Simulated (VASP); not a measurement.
Output of a VASP run:

**OSZICAR**
```
...
DAV:   3    -0.235521468422E+02   -0.66994E+01   -0.65504E+01  2384   0.767E+01
DAV:   4    -0.238330277239E+02   -0.28088E+00   -0.27876E+00  2364   0.140E+01
DAV:   5    -0.238377999538E+02   -0.47722E-02   -0.47717E-02  2340   0.171E+00    0.223E+01
DAV:   6    -0.221677755434E+02    0.16700E+01   -0.10476E+00  2084   0.844E+00    0.190E+01
DAV:   7    -0.212948535885E+02    0.87292E+00   -0.70366E-01  2232   0.652E+00    0.162E+01
DAV:   8    -0.208543617776E+02    0.44049E+00   -0.34349E-01  2112   0.453E+00    0.140E+01
DAV:   9    -0.206332397818E+02    0.22112E+00   -0.17376E-01  2244   0.324E+00    0.121E+01
DAV:  10    -0.205215691173E+02    0.11167E+00   -0.80549E-02  2128   0.223E+00    0.105E+01
DAV:  11    -0.204633357231E+02    0.58233E-01   -0.38577E-02  2264   0.157E+00    0.918E+00
DAV:  12    -0.204315094744E+02    0.31826E-01   -0.18498E-02  2160   0.112E+00    0.804E+00
DAV:  13    -0.204131519638E+02    0.18358E-01   -0.95202E-03  2344   0.819E-01    0.706E+00
DAV:  14    -0.204018902228E+02    0.11262E-01   -0.46388E-03  2240   0.604E-01    0.621E+00
DAV:  15    -0.203945729128E+02    0.73173E-02   -0.26511E-03  2364   0.466E-01    0.547E+00
DAV:  16    -0.203895795923E+02    0.49933E-02   -0.14454E-03  2368   0.365E-01    0.482E+00
DAV:  17    -0.203860387884E+02    0.35408E-02   -0.91448E-04  2392   0.301E-01    0.426E+00
DAV:  18    -0.203834622488E+02    0.25765E-02   -0.58268E-04  2364   0.251E-01    0.376E+00
DAV:  19    -0.203815547798E+02    0.19075E-02   -0.41475E-04  2404   0.214E-01    0.332E+00
DAV:  20    -0.203801273190E+02    0.14275E-02   -0.29032E-04  2356   0.184E-01    0.294E+00
DAV:  21    -0.203790523820E+02    0.10749E-02   -0.22004E-04  2420   0.160E-01    0.260E+00
DAV:  22    -0.203782403922E+02    0.81199E-03   -0.16242E-04  2412   0.141E-01    0.230E+00
DAV:  23    -0.203776261442E+02    0.61425E-03   -0.12503E-04  2404   0.124E-01    0.204E+00
DAV:  24    -0.203771615950E+02    0.46455E-03   -0.95024E-05  2392   0.109E-01    0.181E+00
DAV:  25    -0.203768106491E+02    0.35095E-03   -0.74080E-05  2404   0.969E-02    0.160E+00
DAV:  26    -0.203765460417E+02    0.26461E-03   -0.56911E-05  2360   0.861E-02    0.142E+00
DAV:  27    -0.203763470525E+02    0.19899E-03   -0.44614E-05  2328   0.765E-02    0.126E+00
DAV:  28    -0.203761979478E+02    0.14910E-03   -0.34657E-05  2372   0.682E-02    0.112E+00
DAV:  29    -0.203760866990E+02    0.11125E-03   -0.27277E-05  2324   0.608E-02    0.993E-01
DAV:  30    -0.203760041275E+02    0.82571E-04   -0.21202E-05  2312   0.544E-02    0.882E-01
DAV:  31    -0.203759432547E+02    0.60873E-04   -0.16897E-05  2312   0.486E-02    0.783E-01
DAV:  32    -0.203758987378E+02    0.44517E-04   -0.13089E-05  2256   0.435E-02    0.696E-01
DAV:  33    -0.203758665215E+02    0.32216E-04   -0.10546E-05  2284   0.390E-02    0.619E-01
DAV:  34    -0.203758435147E+02    0.23007E-04   -0.81671E-06  2220   0.350E-02    0.550E-01
DAV:  35    -0.203758273659E+02    0.16149E-04   -0.65721E-06  2140   0.314E-02    0.489E-01
DAV:  36    -0.203758163076E+02    0.11058E-04   -0.51772E-06  2056   0.282E-02    0.435E-01
DAV:  37    -0.203758089844E+02    0.73232E-05   -0.40806E-06  1876   0.252E-02    0.387E-01
DAV:  38    -0.203758043875E+02    0.45969E-05   -0.32310E-06  1696   0.225E-02    0.344E-01
DAV:  39    -0.203758017365E+02    0.26509E-05   -0.24183E-06  1272   0.204E-02    0.306E-01
DAV:  40    -0.203758004839E+02    0.12527E-05   -0.27059E-06  1388   0.195E-02    0.273E-01
DAV:  41    -0.203758002115E+02    0.27234E-06   -0.17125E-06  1208   0.171E-02
   1 F= -.20375800E+02 E0= -.20376053E+02  d E =0.759572E-03
```

**OUTCAR**
```
------------------------ aborting loop because EDIFF is reached ----------------------------------------
  FORCE on cell =-STRESS in cart. coord.  units (eV):
  Direction    XX          YY          ZZ          XY          YZ          ZX
  --------------------------------------------------------------------------------------
  Total        0.3474777      0.3474777      0.3474777      0.0000000      0.0000000      0.0000000
  in kB       23.1793414     23.1793414     23.1793414      0.0000000      0.0000000      0.0000000
  external PRESSURE =      23.1793414 kB  Pullay stress =       0.0000000 kB
  volume of cell :       24.02
      direct lattice vectors                 reciprocal lattice vectors
     0.000000000  2.290000000  2.290000000    -0.218340611  0.218340611  0.218340611
     2.290000000  0.000000000  2.290000000     0.218340611 -0.218340611  0.218340611
     2.290000000  2.290000000  0.000000000     0.218340611  0.218340611 -0.218340611
  FREE ENERGIE OF THE ION-ELECTRON SYSTEM (eV)
  ---------------------------------------------------
  free  energy   TOTEN  =       -20.3758002115 eV

  energy  without entropy=      -20.3765597839  energy(sigma->0) =      -20.37605340
```
(Selected blocks of OUTCAR.)

File POSCAR:
```
ZrN
1
    0.0000000000     2.2900000000     2.2900000000
    2.2900000000     0.0000000000     2.2900000000
    2.2900000000     2.2900000000     0.0000000000
Zr N
1 1
Direct
  0.0000000000   0.0000000000   0.0000000000
  0.5000000000   0.5000000000   0.5000000000
```

Write an INCAR and KPOINTS that could have produced this output.

One answer among several that fit: the input of the run itself, PBE GGA, plane waves, VASP's PBE PAW potentials (set 64).

File KPOINTS:
```
Regular mesh
0
Gamma
  12 12 12
```

INCAR:
```
! general
SYSTEM  = ZrN
PREC    = Accurate
ENCUT   = 520
LREAL   = .FALSE.
LASPH   = .TRUE.

! electronic loop
EDIFF   = 1E-6
NELM    = 100
ALGO    = Normal
IMIX    = 1
AMIX    = 0.1
BMIX    = 1.0
LMAXMIX = 4

! smearing
ISMEAR  = 1
SIGMA   = 0.1

! functional
GGA     = PE

! ions
ISIF    = 2

! output
LWAVE   = .FALSE.
LCHARG  = .FALSE.
```

POTCAR, in this order: Zr_sv N (PBE.64 set). Program: vasp_std.

The compound is ZrN in the rock salt structure. The cell was not relaxed at this level. The run is one of a series of settings (AMIX = 0.1, BMIX = 1.0, IMIX = 1 against the base run), some of them coarse on purpose. The electron count is odd and the run is not spin-polarised, which forces a metal.
